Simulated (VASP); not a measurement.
**Sb on the Te site in Ge2Sb2Te5**

Wanted: what Sb on the Te site costs in Ge2Sb2Te5 and how the lattice relaxes round it. The start is a computed cell from the Materials Project.

Program: VASP 6.6.1. Level of theory: r2SCAN; plane waves and PAW (Te, Sb, Ge), in the first sound run; inputs show where later runs differ. Results are calculated unless marked as measured.

## 1. The host crystal

Symmetry: P-3m1, No. 164, trigonal system. The conventional cell has a = 4.294 Å, b = 4.294 Å, c = 17.101 Å, α = 90.00°, β = 90.00°, γ = 120.00°. Nearest to Te lie 3 Sb at 3.01 Å. Nearest to Te lie 3 Ge at 3.00 Å and 3 Sb at 3.20 Å. Nearest to Te lie 6 Ge at 3.04 Å. Nearest to Sb lie 6 Te at 3.01 to 3.20 Å. Nearest to Ge lie 6 Te at 3.00 to 3.04 Å. Farther neighbours and most contacts between anions are not listed.

## 2. Relaxing the host crystal

First cell and atoms are relaxed at a raised cutoff, so that later runs start from this functional's own cell.

The input, INCAR:

```
SYSTEM = Ge2Sb2Te5
PREC = Normal
ENCUT = 350
EDIFF = 1E-05
NELM = 120
ISMEAR = 0
SIGMA = 0.05
LREAL = Auto
ALGO = Normal
METAGGA = R2SCAN
LASPH = .TRUE.
NBANDS = 33
LORBIT = 11
LWAVE = .FALSE.
LCHARG = .FALSE.
KPAR = 2
NCORE = 2
IBRION = 2
NSW = 40
ISIF = 3
EDIFFG = -0.03
POTIM = 0.4
```

The input, POSCAR:

```
Ge2Sb2Te5
1.0
    4.2940644248      0.0000000000      0.0000000000
   -2.1470322124      3.7187688774      0.0000000000
    0.0000000000      0.0000000000     17.1013460000
Te Sb Ge
5 2 2
Direct
    0.6666666667      0.3333333333      0.4198920000
    0.3333333333      0.6666666667      0.5801080000
    0.3333333333      0.6666666667      0.2015420000
    0.6666666667      0.3333333333      0.7984580000
    0.0000000000      0.0000000000      0.0000000000
    0.0000000000      0.0000000000      0.3200680000
    0.0000000000      0.0000000000      0.6799320000
    0.6666666667      0.3333333333      0.1028950000
    0.3333333333      0.6666666667      0.8971050000
```

The input, KPOINTS:

```
Automatic mesh
0
Gamma
4 4 1
0 0 0
```

Potentials, in the order of the species: Te, Sb and Ge (PBE family, release 64).

Started as:

```
$ mpirun -np 4 vasp_std
```

The program printed:

```text
[banner, memory and clock lines left out]
running    4 mpi-ranks, on    1 nodes
 distrk:  each k-point on    2 cores,    2 groups
 distr:  one band on    2 cores,    1 groups

 POSCAR found type information on POSCAR TeSbGe
 POSCAR found :  3 types and       9 ions
|                                                                             |
|               ----> ADVICE to this user running VASP <----                  |
|                                                                             |
|     You enforced a specific xc type in the INCAR file but a different       |
|     [... a line on the potential file left out ...]
|     I HOPE YOU KNOW WHAT YOU ARE DOING!                                     |
|                                                                             |

 LDA part: xc-table for (None), standard interpolation
 POSCAR, INCAR and KPOINTS ok, starting setup
 FFT: planning ... GRIDC
 FFT: planning ... GRID_SOFT
 FFT: planning ... GRID
 WAVECAR not read
 entering main loop
       N       E                     dE             d eps       ncg     rms          rms(c)
DAV:   1    -0.651783196126E+00   -0.65178E+00   -0.13882E+04   264   0.872E+02
DAV:   2    -0.197666215407E+03   -0.19701E+03   -0.18414E+03   327   0.157E+02
DAV:   3    -0.213878941474E+03   -0.16213E+02   -0.15742E+02   317   0.468E+01
DAV:   4    -0.214312161408E+03   -0.43322E+00   -0.43003E+00   336   0.838E+00
DAV:   5    -0.214324842211E+03   -0.12681E-01   -0.12606E-01   351   0.138E+00    0.985E+00
DAV:   6    -0.206838686374E+03    0.74862E+01   -0.13637E+00   334   0.730E+00    0.736E+00
DAV:   7    -0.207008462551E+03   -0.16978E+00   -0.55808E-01   341   0.489E+00    0.279E+00
DAV:   8    -0.206932428056E+03    0.76034E-01   -0.14534E-01   342   0.398E+00    0.121E+00
DAV:   9    -0.206931277516E+03    0.11505E-02   -0.47679E-02   343   0.142E+00    0.825E-01
DAV:  10    -0.206932869603E+03   -0.15921E-02   -0.10609E-02   294   0.434E-01    0.104E+00
DAV:  11    -0.206932876866E+03   -0.72633E-05   -0.12845E-03   320   0.170E-01    0.863E-01
DAV:  12    -0.206932438470E+03    0.43840E-03   -0.49114E-03   333   0.289E-01    0.605E-01
DAV:  13    -0.206932446678E+03   -0.82079E-05   -0.91352E-04   286   0.122E-01    0.489E-01
DAV:  14    -0.206932451561E+03   -0.48834E-05   -0.27885E-05   296   0.231E-02
   1 F= -.20693245E+03 E0= -.20693243E+03  d E =-.206932E+03
 curvature:   0.00 expect dE= 0.000E+00 dE for cont linesearch  0.000E+00
 trial: gam= 0.00000 g(F)=  0.143E-01 g(S)=  0.172E-01 ort = 0.000E+00 (trialstep = 0.100E+01)
 search vector abs. value=  0.315E-01
 bond charge predicted
       N       E                     dE             d eps       ncg     rms          rms(c)
DAV:   1    -0.206955391888E+03   -0.22945E-01   -0.61807E-01   284   0.293E+00    0.860E-01
DAV:   2    -0.206953417364E+03    0.19745E-02   -0.38830E-02   310   0.886E-01    0.528E-01
DAV:   3    -0.206951069324E+03    0.23480E-02   -0.68092E-03   358   0.449E-01    0.211E-01
DAV:   4    -0.206950235201E+03    0.83412E-03   -0.25969E-03   333   0.309E-01    0.121E-01
DAV:   5    -0.206950132474E+03    0.10273E-03   -0.10911E-03   325   0.159E-01    0.802E-02
DAV:   6    -0.206950162652E+03   -0.30178E-04   -0.17826E-04   334   0.607E-02    0.448E-02
DAV:   7    -0.206950170340E+03   -0.76882E-05   -0.37259E-05   317   0.413E-02
   2 F= -.20695017E+03 E0= -.20695013E+03  d E =-.177188E-01
[... from here on, the cycles between the ionic steps are left out ...]
   3 F= -.20695019E+03 E0= -.20695015E+03  d E =-.177410E-01
   4 F= -.20695502E+03 E0= -.20695501E+03  d E =-.482567E-02
   5 F= -.20695980E+03 E0= -.20695980E+03  d E =-.960765E-02
   6 F= -.20695185E+03 E0= -.20695185E+03  d E =-.165949E-02
   7 F= -.20696004E+03 E0= -.20696004E+03  d E =-.984788E-02
   8 F= -.20696017E+03 E0= -.20696017E+03  d E =-.997698E-02
   9 F= -.20696559E+03 E0= -.20696559E+03  d E =-.541568E-02
  10 F= -.20697799E+03 E0= -.20697799E+03  d E =-.178252E-01
  11 F= -.20699326E+03 E0= -.20699326E+03  d E =-.330889E-01
  12 F= -.20698163E+03 E0= -.20698163E+03  d E =-.214564E-01
  13 F= -.20699931E+03 E0= -.20699931E+03  d E =-.391390E-01
  14 F= -.20700163E+03 E0= -.20700163E+03  d E =-.232028E-02
  15 F= -.20700733E+03 E0= -.20700733E+03  d E =-.802454E-02
  16 F= -.20701076E+03 E0= -.20701076E+03  d E =-.114534E-01
  17 F= -.20701130E+03 E0= -.20701130E+03  d E =-.119961E-01
  18 F= -.20701088E+03 E0= -.20701088E+03  d E =-.115671E-01
  19 F= -.20701143E+03 E0= -.20701143E+03  d E =-.121215E-01
  20 F= -.20701145E+03 E0= -.20701145E+03  d E =-.121448E-01
  21 F= -.20701274E+03 E0= -.20701274E+03  d E =-.128878E-02
  22 F= -.20701533E+03 E0= -.20701533E+03  d E =-.388117E-02
  23 F= -.20701465E+03 E0= -.20701465E+03  d E =-.319676E-02
  24 F= -.20701591E+03 E0= -.20701591E+03  d E =-.446107E-02
  25 F= -.20701693E+03 E0= -.20701693E+03  d E =-.101940E-02
  26 F= -.20701718E+03 E0= -.20701718E+03  d E =-.126453E-02
  27 F= -.20701776E+03 E0= -.20701776E+03  d E =-.580486E-03
  28 F= -.20701808E+03 E0= -.20701808E+03  d E =-.905474E-03
 curvature:  -2.25 expect dE=-0.429E-03 dE for cont linesearch -0.111E-03
 ZBRENT: interpolating
 opt :   2.7835  next Energy=  -207.018164 (dE=-0.985E-03)
 bond charge predicted
       N       E                     dE             d eps       ncg     rms          rms(c)
DAV:   1    -0.207018128421E+03   -0.41353E-04   -0.72317E-03   264   0.331E-01    0.436E-02
DAV:   2    -0.207018182831E+03   -0.54409E-04   -0.41495E-04   323   0.873E-02    0.232E-02
DAV:   3    -0.207018183697E+03   -0.86694E-06   -0.38393E-05   310   0.367E-02
  29 F= -.20701818E+03 E0= -.20701818E+03  d E =-.100475E-02
 curvature:  -1.62 expect dE=-0.378E-03 dE for cont linesearch -0.272E-05
 trial: gam= 0.27755 g(F)=  0.430E-04 g(S)=  0.190E-03 ort =-0.403E-04 (trialstep = 0.128E+01)
 search vector abs. value=  0.285E-03
 reached required accuracy - stopping structural energy minimisation
```

Wall time 3.9 min (4 MPI ranks of AMD EPYC 9R45, shared host); peak memory 0.6 GiB.

The logs omit lines about the potential files and the build; timing stands in the text.

OUTCAR, selected parts (step 2):

```text
ion  position               nearest neighbor table
   1  0.667  0.333  0.420-   6 3.01   6 3.01   6 3.01
   2  0.333  0.667  0.580-   7 3.01   7 3.01   7 3.01
   3  0.333  0.667  0.202-   8 3.00   8 3.00   8 3.00   6 3.20   6 3.20   6 3.20
   4  0.667  0.333  0.798-   9 3.00   9 3.00   9 3.00   7 3.20   7 3.20   7 3.20
   5  0.000  0.000  0.000-   8 3.04   9 3.04   8 3.04   9 3.04   8 3.04   9 3.04
   6  0.000  0.000  0.320-   1 3.01   1 3.01   1 3.01   3 3.20   3 3.20   3 3.20
   7  0.000  0.000  0.680-   2 3.01   2 3.01   2 3.01   4 3.20   4 3.20   4 3.20
   8  0.667  0.333  0.103-   3 3.00   3 3.00   3 3.00   5 3.04   5 3.04   5 3.04
   9  0.333  0.667  0.897-   4 3.00   4 3.00   4 3.00   5 3.04   5 3.04   5 3.04

  LATTYP: Found a hexagonal cell.
 ALAT       =     4.2940644248
 C/A-ratio  =     3.9825545936

 Subroutine GETGRP returns: Found 12 space group operations
 (whereof 12 operations were pure point group operations)

The static configuration has the point symmetry D_3d.

 Found      4 irreducible k-points:

   k-points           NKPTS =      4   k-points in BZ     NKDIM =      4   number of bands    NBANDS=     33

   dimension x,y,z NGX =    20 NGY =   20 NGZ =   80
   dimension x,y,z NGXF=    40 NGYF=   40 NGZF=  160

   ENCUT  =  350.0 eV  25.72 Ry    5.07 a.u.   6.55  6.55 26.09*2*pi/ulx,y,z

   NELECT =      48.0000    total number of electrons

 k-points in reciprocal lattice and weights: Automatic mesh
   0.00000000  0.00000000  0.00000000       0.062
   0.25000000 -0.00000000  0.00000000       0.375
   0.50000000 -0.00000000  0.00000000       0.188
   0.25000000  0.25000000  0.00000000       0.375

 average (electrostatic) potential at core
       1 -93.9151       2 -93.9151       3 -93.6939       4 -93.6939       5 -93.5574
       6 -92.9693       7 -92.9693       8 -35.3729       9 -35.3729

 E-fermi :   5.8615

 k-point     1 :       0.0000    0.0000    0.0000
  band No.  band energies     occupation
    ...
     20       4.3418      2.00000
     21       4.3419      2.00000
     22       4.7658      2.00000
     23       5.0278      2.00000
     24       5.6160      2.00000
     25       6.1641      0.00000
     26       6.1641      0.00000
     27       6.3581      0.00000
     28       6.6980      0.00000
     29       6.6980      0.00000
    ...

 k-point     2 :       0.2500   -0.0000    0.0000
  band No.  band energies     occupation
    ...
     20       3.8038      2.00000
     21       4.0867      2.00000
     22       4.4896      2.00000
     23       5.0807      2.00000
     24       5.3522      2.00000
     25       6.6608      0.00000
     26       6.7517      0.00000
     27       7.0002      0.00000
     28       7.4242      0.00000
     29       7.4695      0.00000
    ...

 k-point     3 :       0.5000   -0.0000    0.0000
  band No.  band energies     occupation
    ...
     20       3.4393      2.00000
     21       4.0700      2.00000
     22       4.2103      2.00000
     23       4.2911      2.00000
     24       5.0111      2.00000
     25       6.4845      0.00000
     26       6.8414      0.00000
     27       6.8440      0.00000
     28       7.2902      0.00000
     29       7.3876      0.00000
    ...

  Total        0.1384585      0.1384585      0.0775932     -0.0000000      0.0000000      0.0000000
  in kB        0.8043002      0.8043002      0.4507361     -0.0000000      0.0000000      0.0000000
  external PRESSURE =       0.6864455 kB  Pullay stress =       0.0000000 kB

  energy-cutoff  :      350.00
  volume of cell :      275.81
      direct lattice vectors                 reciprocal lattice vectors
     4.276341960 -0.000000000 -0.000000000     0.233844723  0.135010314 -0.000000000
    -2.138170980  3.703420772  0.000000000     0.000000000  0.270020627 -0.000000000
    -0.000000000  0.000000000 17.415525213     0.000000000  0.000000000  0.057420031

 POSITION                                       TOTAL-FORCE (eV/Angst)
 -----------------------------------------------------------------------------------
      2.13817      1.23447      7.08815         0.000000     -0.000000     -0.017266
     -0.00000      2.46895     10.32737        -0.000000      0.000000      0.017266
     -0.00000      2.46895      3.38056         0.000000     -0.000000     -0.009148
      2.13817      1.23447     14.03497        -0.000000      0.000000      0.009148
      0.00000      0.00000      0.00000         0.000000     -0.000000      0.000000
     -0.00000      0.00000      5.42194         0.000000     -0.000000     -0.012692
     -0.00000      0.00000     11.99358        -0.000000      0.000000      0.012692
      2.13817      1.23447      1.73396         0.000000     -0.000000     -0.003689
     -0.00000      2.46895     15.68156        -0.000000      0.000000      0.003689
 -----------------------------------------------------------------------------------
    total drift:                                0.000000      0.000000      0.000000

  FREE ENERGIE OF THE ION-ELECTRON SYSTEM (eV)
  ---------------------------------------------------
  free  energy   TOTEN  =      -207.0181836974 eV

  energy  without entropy=     -207.0181836974  energy(sigma->0) =     -207.01818370

 reached required accuracy - stopping structural energy minimisation

 total charge
# of ion       s       p       d       tot
------------------------------------------
    1        1.408   1.939   0.028   3.375
    2        1.408   1.939   0.028   3.375
    3        1.389   1.977   0.034   3.400
    4        1.389   1.977   0.034   3.400
    5        1.385   1.978   0.033   3.396
    6        1.277   0.959   0.052   2.289
    7        1.277   0.959   0.052   2.289
    8        1.340   0.762   0.054   2.156
    9        1.340   0.762   0.054   2.156
--------------------------------------------------
tot         12.212  13.254   0.369  25.835

[... 1 further part left out ...]
```

The gap is read on the k-mesh alone, so it is an upper bound where the band edges lie off the mesh. The PAW data sets were made with PBE, which is usual practice but a small mismatch for other functionals. The data set Ge keeps the semicore shell frozen, which is cheaper and a little less accurate. The run keeps the 12 symmetry operations of its start, so it cannot find a distortion of lower symmetry.

Step by step (22 of 29):

| step | energy less that of the first step (eV) | largest force (eV/Å) | pressure (GPa) | volume (Å³) |
| --- | --- | --- | --- | --- |
| 1 | 0.0000 | 0.4092 | -0.66 | 273.09 |
| 2 | -0.0177 | 0.1994 | 0.20 | 269.17 |
| 4 | -0.0226 | 0.1126 | 0.20 | 269.73 |
| 5 | -0.0273 | 0.1559 | -0.02 | 271.51 |
| 6 | -0.0194 | 0.3180 | -0.43 | 275.08 |
| 8 | -0.0277 | 0.1725 | -0.12 | 271.99 |
| 9 | -0.0331 | 0.1523 | -0.06 | 271.94 |
| 10 | -0.0455 | 0.1321 | 0.10 | 271.82 |
| 12 | -0.0492 | 0.2354 | 1.29 | 270.98 |
| 13 | -0.0669 | 0.1254 | 0.66 | 271.39 |
| 14 | -0.0692 | 0.1265 | 0.56 | 271.97 |
| 16 | -0.0783 | 0.1696 | 0.00 | 276.89 |
| 17 | -0.0789 | 0.1594 | 0.00 | 276.33 |
| 18 | -0.0784 | 0.1548 | 0.18 | 274.96 |
| 20 | -0.0790 | 0.1596 | 0.11 | 275.85 |
| 21 | -0.0803 | 0.1415 | 0.07 | 276.08 |
| 22 | -0.0829 | 0.1031 | -0.04 | 276.75 |
| 24 | -0.0835 | 0.0658 | -0.19 | 277.32 |
| 25 | -0.0845 | 0.0445 | -0.07 | 276.69 |
| 26 | -0.0847 | 0.0654 | 0.02 | 276.13 |
| 28 | -0.0856 | 0.0381 | 0.04 | 275.73 |
| 29 | -0.0857 | 0.0173 | 0.07 | 275.81 |

| conventional cell, symmetrised | before | after | change |
| --- | --- | --- | --- |
| a (Å) | 4.294 | 4.276 | -0.4 % |
| b (Å) | 4.294 | 4.276 | -0.4 % |
| c (Å) | 17.101 | 17.416 | +1.8 % |
| volume (Å³/atom) | 30.34 | 30.65 | +1.0 % |

The atoms that moved most (Å, as changes of fractional coordinates times the final cell):

| atom | dx | dy | dz | length |
| --- | --- | --- | --- | --- |
| Te2 | 0.000 | 0.000 | 0.224 | 0.224 |
| Te1 | 0.000 | 0.000 | -0.224 | 0.224 |
| Sb7 | 0.000 | 0.000 | 0.152 | 0.152 |
| Sb6 | 0.000 | 0.000 | -0.152 | 0.152 |
| Te4 | 0.000 | 0.000 | 0.129 | 0.129 |
| Te3 | 0.000 | 0.000 | -0.129 | 0.129 |
| Ge8 | 0.000 | 0.000 | -0.058 | 0.058 |
| Ge9 | 0.000 | 0.000 | 0.058 | 0.058 |

Final coordinates:

```cif
data_structure
_symmetry_space_group_name_H-M 'P 1'
_symmetry_Int_Tables_number 1
_cell_length_a 4.2763
_cell_length_b 4.2763
_cell_length_c 17.4155
_cell_angle_alpha 90.000
_cell_angle_beta 90.000
_cell_angle_gamma 120.000
_cell_volume 275.81
loop_
_atom_site_label
_atom_site_type_symbol
_atom_site_fract_x
_atom_site_fract_y
_atom_site_fract_z
_atom_site_occupancy
Te1 Te 0.66667 0.33333 0.40700 1
Te2 Te 0.33333 0.66667 0.59300 1
Te3 Te 0.33333 0.66667 0.19411 1
Te4 Te 0.66667 0.33333 0.80589 1
Te5 Te 0.00000 0.00000 0.00000 1
Sb6 Sb 0.00000 0.00000 0.31133 1
Sb7 Sb 0.00000 0.00000 0.68867 1
Ge8 Ge 0.66667 0.33333 0.09956 1
Ge9 Ge 0.33333 0.66667 0.90044 1
```

A gap read on the k-mesh alone can miss the band edges.

This step gave:

- electronic cycles: 168
- electrons: 48
- free energy (TOTEN): -207.0182 eV
- Fermi energy: 5.862 eV
- labelled metallic, from the levels on this mesh: no
- gap on the k-mesh: 0.5481 eV
- least direct gap on the k-mesh: 0.5481 eV

The run ended after 29 ionic steps, 0.086 eV below its first step, once forces and stress met EDIFFG = -0.03.

[end of part 1 of 9]

[Lines on the potential files, build, host, timing and source positions are cut from VASP's logs without a mark.]

[Logs are printed without paths, hosts, clocks, repeated set-up lines and the standing remarks that a program may print on its own settings, such as how far it seeks lower states.]

[Hosts, paths, dates, database ids (printed as entryN), source tags and the programs' standing remarks are cut or masked in the printed files.]

[In band tables of VASP the shares of atoms and orbitals are scaled to a sum of 1 inside the atoms' spheres.]

[Runs that stopped without an error message from VASP are left out.]
